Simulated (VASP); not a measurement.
# Mg2TeS (P4/mmm) in VASP: further runs

Mg2TeS is run at these levels: PBE; tasks: single point, relaxation of cell and atoms.

Program: VASP 6.6.1. These are calculated values, not measurements. Logs are shortened: lines on timing, memory, paths and dates and some standing lists are left out, and cuts for length are marked.

### Step 1. The cell of the first run

Symmetry: P4/mmm, No. 123, tetragonal system. Conventional cell: a = 4.008 Å, b = 4.008 Å, c = 5.618 Å, α = 90.00°, β = 90.00°, γ = 90.00°. S (site symmetry 4/mmm) has 6 Mg at 2.81 to 2.83 Å within 3.7 Å. Within 3.7 Å of Mg (site symmetry 4/mmm) lie 2 S at 2.81 Å and 4 Te at 2.83 Å. Mg (site symmetry 4/mmm) has 2 Te at 2.81 Å and 4 S at 2.83 Å within 3.7 Å. Within 3.7 Å of Te (site symmetry 4/mmm) lie 6 Mg at 2.81 to 2.83 Å.

### Step 2. Single point, PBE

The input, INCAR:

```
PREC = Accurate
ENCUT = 520
EDIFF = 1E-7
ISMEAR = -1
SIGMA = 0.02
LREAL = False
LASPH = True
NELM = 100
ALGO = Normal
ISIF = 2
LWAVE = False
LCHARG = True
GGA = PE
LELF = True
LVHAR = True
NBANDS = 16
```

The input, KPOINTS:

```
Automatic mesh
0
Gamma
  6 6 4
```

The input, POSCAR:

```
Mg2TeS
1.0
    4.0076122053      0.0000000000      0.0000000000
    0.0000000000      4.0076122053      0.0000000000
    0.0000000000      0.0000000000      5.6179079707
S Mg Te
1 2 1
Direct
    0.0000000000      0.0000000000      0.0000000000
    0.0000000000      0.0000000000      0.5000000000
    0.5000000000      0.5000000000      0.0000000000
    0.5000000000      0.5000000000      0.5000000000
```

Potentials or basis: VASP PAW PBE potentials, release 64 (S, Mg, Te).

Started as:

```
$ cat potpaw_PBE.64/S/POTCAR potpaw_PBE.64/Mg/POTCAR potpaw_PBE.64/Te/POTCAR > POTCAR
$ mpirun -np 1 vasp_std > vasp.out
```

OUTCAR:

```text
PREC = Accurate
   ENCUT = 520
   EDIFF = 1E-7
   ISMEAR = -1
   LREAL = False
   LASPH = True
   NELM = 100
   ISIF = 2
   GGA = PE

 ion  position               nearest neighbor table
   1  0.000  0.000  0.000-   2 2.81   2 2.81   3 2.83   3 2.83   3 2.83   3 2.83
   2  0.000  0.000  0.500-   1 2.81   1 2.81   4 2.83   4 2.83   4 2.83   4 2.83
   3  0.500  0.500  0.000-   4 2.81   4 2.81   1 2.83   1 2.83   1 2.83   1 2.83
   4  0.500  0.500  0.500-   3 2.81   3 2.81   2 2.83   2 2.83   2 2.83   2 2.83

  LATTYP: Found a simple tetragonal cell.
 ALAT       =     4.0076122053
 C/A-ratio  =     1.4018092777

  Lattice vectors:

 A1 = (   4.0076122053,   0.0000000000,   0.0000000000)
 A2 = (   0.0000000000,   4.0076122053,   0.0000000000)
 A3 = (   0.0000000000,   0.0000000000,   5.6179079707)

Analysis of symmetry for initial positions (statically):
=====================================================================
 Subroutine PRICEL returns:
 Original cell was already a primitive cell.

 Routine SETGRP: Setting up the symmetry group for a
 simple tetragonal supercell.

 Subroutine GETGRP returns: Found 16 space group operations
 (whereof 16 operations were pure point group operations)
 out of a pool of 16 trial point group operations.

The static configuration has the point symmetry D_4h.

Analysis of symmetry for dynamics (positions and initial velocities):
=====================================================================
 Subroutine PRICEL returns:
 Original cell was already a primitive cell.

 Routine SETGRP: Setting up the symmetry group for a
 simple tetragonal supercell.

 Subroutine GETGRP returns: Found 16 space group operations
 (whereof 16 operations were pure point group operations)
 out of a pool of 16 trial point group operations.

The dynamic configuration has the point symmetry D_4h.

 Subroutine INISYM returns: Found 16 space group operations
 (whereof 16 operations are pure point group operations),
 and found     1 'primitive' translations

----------------------------------------------------------------------------------------

                                     Primitive cell

  volume of cell :      90.2290

  direct lattice vectors                    reciprocal lattice vectors
     4.007612205  0.000000000  0.000000000     0.249525141  0.000000000  0.000000000
     0.000000000  4.007612205  0.000000000     0.000000000  0.249525141  0.000000000
     0.000000000  0.000000000  5.617907971     0.000000000  0.000000000  0.178002204

  length of vectors
     4.007612205  4.007612205  5.617907971     0.249525141  0.249525141  0.178002204

  position of ions in fractional coordinates (direct lattice)
     0.000000000  0.000000000  0.000000000
     0.000000000  0.000000000  0.500000000
     0.500000000  0.500000000  0.000000000
     0.500000000  0.500000000  0.500000000

  ion indices of the primitive-cell ions
   primitive index   ion index
                 1           1
                 2           2
                 3           3
                 4           4

----------------------------------------------------------------------------------------

 KPOINTS: Automatic mesh

Automatic generation of k-mesh.
 Grid dimensions read from file:
 generate k-points for:    6    6    4

 Generating k-lattice:

  Cartesian coordinates                     Fractional coordinates (reciprocal lattice)
     0.041587523  0.000000000  0.000000000     0.166666667  0.000000000  0.000000000
     0.000000000  0.041587523  0.000000000     0.000000000  0.166666667  0.000000000
     0.000000000  0.000000000  0.044500551     0.000000000  0.000000000  0.250000000

  Length of vectors
     0.041587523  0.041587523  0.044500551

  Shift w.r.t. Gamma in fractional coordinates (k-lattice)
     0.000000000  0.000000000  0.000000000

 Subroutine IBZKPT returns following result:
 ===========================================

 Found     30 irreducible k-points:

 Following reciprocal coordinates:
            Coordinates               Weight
  0.000000  0.000000  0.000000      1.000000
  0.166667  0.000000  0.000000      4.000000
  0.333333  0.000000  0.000000      4.000000
  0.500000  0.000000  0.000000      2.000000
  0.166667  0.166667  0.000000      4.000000
  0.333333  0.166667  0.000000      8.000000
[... 16 lines left out ...]
  0.333333  0.000000  0.500000      4.000000
  0.500000  0.000000  0.500000      2.000000
 [... further k-points ...]
   k-points           NKPTS =     30   k-points in BZ     NKDIM =     30   number of bands    NBANDS=     16
   number of dos      NEDOS =    301   number of ions     NIONS =      4
   total plane-waves  NPLWV =  37800
   dimension x,y,z NGX =    30 NGY =   30 NGZ =   42
   dimension x,y,z NGXF=    60 NGYF=   60 NGZF=   84
   ions per type =               1   2   1
   NGX,Y,Z   is equivalent  to a cutoff of  12.44, 12.44, 12.43 a.u.
   NGXF,Y,Z  is equivalent  to a cutoff of  24.89, 24.89, 24.86 a.u.
 SYSTEM =  unknown system
   PREC   = accura    normal or accurate (medium, high low for compatibility)
   ISTART =      0    job   : 0-new  1-cont  2-samecut
   ICHARG =      2    charge: 1-file 2-atom 10-const
   ISPIN  =      1    spin polarized calculation?
   LNONCOLLINEAR =      F non collinear calculations
   LSORBIT =      F    spin-orbit coupling
   LASPH  =      T    aspherical Exc in radial PAW
   ENCUT  =  520.0 eV  38.22 Ry    6.18 a.u.   7.45  7.45 10.45*2*pi/ulx,y,z
   NELM   =    100;   NELMIN=  2; NELMDL= -5     # of ELM steps
   EDIFF  = 0.1E-06   stopping-criterion for ELM
   LREAL  =      F    real-space projection
   EDIFFG = 0.1E-05   stopping-criterion for IOM
   NSW    =      0    number of steps for IOM
   IBRION =     -1    ionic relax: 0-MD 1-quasi-New 2-CG
   NFREE  =      0    steps in history (QN), initial steepest desc. (CG)
   ISIF   =      2    stress and relaxation
   ISYM   =      2    0-nonsym 1-usesym 2-fastsym
   POTIM  = 0.5000    time-step for ionic-motion
   TEBEG  =    0.0;   TEEND  =   0.0 temperature during run
   PSTRESS=    0.0 pullay stress
   NELECT =      16.0000    total number of electrons
   NUPDOWN=      -1.0000    fix difference up-down
   EMIN   =  10.00;   EMAX   =-10.00  energy-range for DOS
   EFERMI =   0.00;   METHOD = LEGACY
   ISMEAR =    -1;   SIGMA  =   0.02  broadening in eV -4-tet -1-fermi 0-gaus
   EFERMI_NEDOS =   21; number of points for ismear=-14 and -15
   IALGO  =     38    algorithm
   IMIX   =      4    mixing-type and parameters
     AMIX     =   0.40;   BMIX     =  1.00
     AMIX_MAG =   1.60;   BMIX_MAG =  1.00
  volume/ion in A,a.u.               =      22.56       152.22
  Fermi-wavevector in a.u.,A,eV,Ry     =   0.919742  1.738061 11.509520  0.845926
  Thomas-Fermi vector in A             =   2.044970
   LORBIT       =      0    0 simple, 1 ext, 2 COOP (PROOUT), +10 PAW based schemes
   GGA     = PE    functional components
   LHFCALC =     F    Hartree Fock is set to
   AEXX    =    0.0000 exact exchange contribution
   IVDW    =     0    specifies the selected vdW correction
   LEPSILON=     F    determine dielectric tensor
   LRPA    =     F    only Hartree local field effects (RPA)
 non-spin polarized calculation
  energy-cutoff  :      520.00
  volume of cell :       90.23
 maximum number of plane-waves:      2468
 NGX is ok and might be reduce to    30
   NGX = 15   NGY = 15   NGZ = 21

 number of electron      16.0000001 magnetization

 Free energy of the ion-electron system (eV)
  ---------------------------------------------------
  ext. energy  EPLUGINS =         0.00000000
  ---------------------------------------------------
  free energy    TOTEN  =       -14.20380284 eV

  energy without entropy =      -14.20380284  energy(sigma->0) =      -14.20380284

 E-fermi :   4.4265     XC(G=0):  -9.2168

 val. band max:        3.9977582520   @ k =   0.0000   0.0000   0.0000
 cond. band min:       4.9461600685   @ k =   0.5000   0.5000   0.0000
 fundamental gap:      0.9484018165
 Fermi energy:         4.4264796692

 k-point     1 :       0.0000    0.0000    0.0000
  band No.  band energies     occupation
      1      -7.9267      2.00000
      2      -6.4252      2.00000
      3       0.0041      2.00000
      4       2.2739      2.00000
      5       2.2739      2.00000
      6       3.8965      2.00000
[... 8 lines left out ...]
     15      13.1418      0.00000
     16      13.2897      0.00000

 k-point     2 :       0.1667    0.0000    0.0000
  band No.  band energies     occupation
      1      -7.7861      2.00000
      2      -6.4003      2.00000
      3       0.2080      2.00000
      4       1.3851      2.00000
      5       2.4244      2.00000
      6       2.8295      2.00000
[... 8 lines left out ...]
     15      11.4333      0.00000
     16      12.5911      0.00000

 k-point     3 :       0.3333    0.0000    0.0000
  band No.  band energies     occupation
      1      -7.4379      2.00000
      2      -6.4012      2.00000
      3       0.2753      2.00000
      4       0.7986      2.00000
      5       1.4077      2.00000
      6       2.7436      2.00000
[... 8 lines left out ...]
     15      11.4533      0.00000
     16      11.8408      0.00000

 k-point     4 :       0.5000    0.0000    0.0000
  band No.  band energies     occupation
      1      -7.1932      2.00000
      2      -6.4650      2.00000
      3      -0.1186      2.00000
      4       0.8187      2.00000
      5       1.6414      2.00000
      6       1.7670      2.00000
[... 8 lines left out ...]
     15      10.7746      0.00000
     16      11.8722      0.00000
[... 324 lines left out ...]
 k-point    22 :       0.1667    0.0000    0.5000
  band No.  band energies     occupation
      1      -7.4034      2.00000
      2      -6.8975      2.00000
      3       0.5992      2.00000
      4       1.0279      2.00000
      5       2.9287      2.00000
      6       2.9423      2.00000
[... 8 lines left out ...]
     15      11.3036      0.00000
     16      11.4608      0.00000

 k-point    23 :       0.3333    0.0000    0.5000
  band No.  band energies     occupation
      1      -7.2364      2.00000
      2      -6.5754      2.00000
      3      -0.3170      2.00000
      4      -0.1772      2.00000
      5       3.0951      2.00000
      6       3.1915      2.00000
[... 8 lines left out ...]
     15      11.8615      0.00000
     16      12.1363      0.00000

 k-point    24 :       0.5000    0.0000    0.5000
  band No.  band energies     occupation
      1      -7.1457      2.00000
      2      -6.3835      2.00000
      3      -0.9158      2.00000
      4      -0.5323      2.00000
      5       3.1863      2.00000
      6       3.3114      2.00000
[... 8 lines left out ...]
     15      11.4164      0.00000
     16      11.4550      0.00000

 [... further k-points ...]

------------------------ aborting loop because EDIFF is reached ----------------------------------------

  FORCE on cell =-STRESS in cart. coord.  units (eV):
  Direction    XX          YY          ZZ          XY          YZ          ZX
  --------------------------------------------------------------------------------------
  -------------------------------------------------------------------------------------
  Total       -0.0555772     -0.0555772     -0.0674211      0.0000000      0.0000000      0.0000000
  in kB       -0.9868725     -0.9868725     -1.1971830      0.0000000      0.0000000      0.0000000
  external PRESSURE =      -1.0569760 kB  Pullay stress =       0.0000000 kB

 VOLUME and BASIS-vectors are now :
 -----------------------------------------------------------------------------
  energy-cutoff  :      520.00
  volume of cell :       90.23
      direct lattice vectors                 reciprocal lattice vectors
     4.007612205  0.000000000  0.000000000     0.249525141  0.000000000  0.000000000
     0.000000000  4.007612205  0.000000000     0.000000000  0.249525141  0.000000000
     0.000000000  0.000000000  5.617907971     0.000000000  0.000000000  0.178002204

 POSITION                                       TOTAL-FORCE (eV/Angst)
 -----------------------------------------------------------------------------------
      0.00000      0.00000      0.00000         0.000000      0.000000      0.000000
      0.00000      0.00000      2.80895         0.000000      0.000000      0.000000
      2.00381      2.00381      0.00000         0.000000      0.000000      0.000000
      2.00381      2.00381      2.80895         0.000000      0.000000      0.000000
 -----------------------------------------------------------------------------------
    total drift:                               -0.000000     -0.000000     -0.000000

  FREE ENERGIE OF THE ION-ELECTRON SYSTEM (eV)
  ---------------------------------------------------
  free  energy   TOTEN  =       -14.2038028406 eV

  energy  without entropy=      -14.2038028406  energy(sigma->0) =      -14.20380284
```

It took 19 s on 1 thread of AMD EPYC 9R45 (Zen 5), shared host; peak memory 0.17 GiB.

Results:

* Free energy: -14.2038 eV
* Pressure: -0.1 GPa
* Band gap on the k mesh: 0.95 eV (least direct gap 1.22 eV)

Caveat: spin-orbit coupling is left out, which moves the levels of the heavy elements.

### Step 3. Relaxation of cell and atoms, PBE

This run uses another cell than the first one, of 19.89 Å³/atom.

The input, INCAR:

```
SYSTEM = Mg2TeS
ALGO = Normal
EDIFF = 1E-6
EDIFFG = -0.005
ENCUT = 600
GGA = PE
IBRION = 2
ISIF = 3
ISMEAR = -1
LASPH = .True.
LCHARG = .False.
LREAL = .False.
LWAVE = .False.
NELM = 100
NSW = 80
PREC = Accurate
SIGMA = 0.02
```

The input, KPOINTS:

```
k-points
0
Gamma
  6 6 4
  0 0 0
```

The input, POSCAR:

```
Mg2TeS
1.0
    3.8318979143      0.0000000000      0.0000000000
    0.0000000000      3.8318979143      0.0000000000
    0.0000000000      0.0000000000      5.4191220000
S Mg Te
1 2 1
Direct
    0.0000000000      0.0000000000      0.0000000000
    0.0000000000      0.0000000000      0.5000000000
    0.5000000000      0.5000000000      0.0000000000
    0.5000000000      0.5000000000      0.5000000000
```

Potentials or basis: VASP PAW PBE potentials, release 64 (S, Mg, Te).

Started as:

```
$ cat potpaw_PBE.64/S/POTCAR potpaw_PBE.64/Mg/POTCAR potpaw_PBE.64/Te/POTCAR > POTCAR
$ mpirun -np 1 vasp_std > vasp.out
```

It took 89 s on 1 thread of AMD EPYC 9R45 (Zen 5), shared host; peak memory 0.22 GiB.

Results (log left out):

| Item | Value |
| --- | --- |
| Free energy | -14.2036 eV |
| Relaxed volume | 22.51 Å³/atom |
| Relaxed cell | a = 4.005 Å, b = 4.005 Å, c = 5.613 Å, α = 90.00°, β = 90.00°, γ = 90.00° |
| Space group after relaxing (to 0.1 Å) | P4/mmm (No. 123) |
| Energy gained by relaxing | 67.0 meV/atom |
| Ionic steps | 9 |
| Pressure after relaxing | 0.0 GPa |
| Band gap on the k mesh | 0.95 eV (least direct gap 1.22 eV) |

Step by step:
```tsv
step	energy change (eV)	largest force (eV/Å)	pressure (GPa)	volume (Å³)
1	0.0000	0.0000	9.05	79.57
2	-0.2494	0.0000	-1.81	93.23
3	-0.2677	0.0000	0.04	90.02
4	-0.2676	0.0000	-0.10	90.23
5	-0.2679	0.0000	0.02	90.06
6	-0.2679	0.0000	0.05	90.00
7	-0.2679	0.0000	0.12	89.89
8	-0.2679	0.0000	0.07	89.96
9	-0.2680	0.0000	0.01	90.06
```

Final structure:
```
S Mg Te
1.0
     4.00542    0.00000    0.00000
     0.00000    4.00542    0.00000
     0.00000    0.00000    5.61331
S Mg Te
1 2 1
Direct
  0.00000 0.00000 0.00000
  0.00000 0.00000 0.50000
  0.50000 0.50000 0.00000
  0.50000 0.50000 0.50000
```

Levels at points of the mesh, in eV from the valence-band top:
```tsv
k point	band 6	band 7	band 8	band 9	band 10	band 11
(0.00, 0.00, 0.00)	-0.10	0.00	0.00	1.22	2.72	3.63
(0.50, 0.00, 0.00)	-2.24	-0.86	-0.29	3.98	4.45	5.93
(0.50, 0.50, 0.00)	-1.70	-1.65	-1.65	0.95	1.76	3.75
(0.00, 0.00, 0.50)	-1.15	-0.86	-0.86	3.35	3.85	4.30
(0.50, 0.00, 0.50)	-0.69	-0.43	-0.23	3.11	4.24	5.20
(0.50, 0.50, 0.50)	-2.84	-2.58	-2.49	3.15	4.89	6.11
```

Caveat: spin-orbit coupling is left out, which moves the levels of the heavy elements.
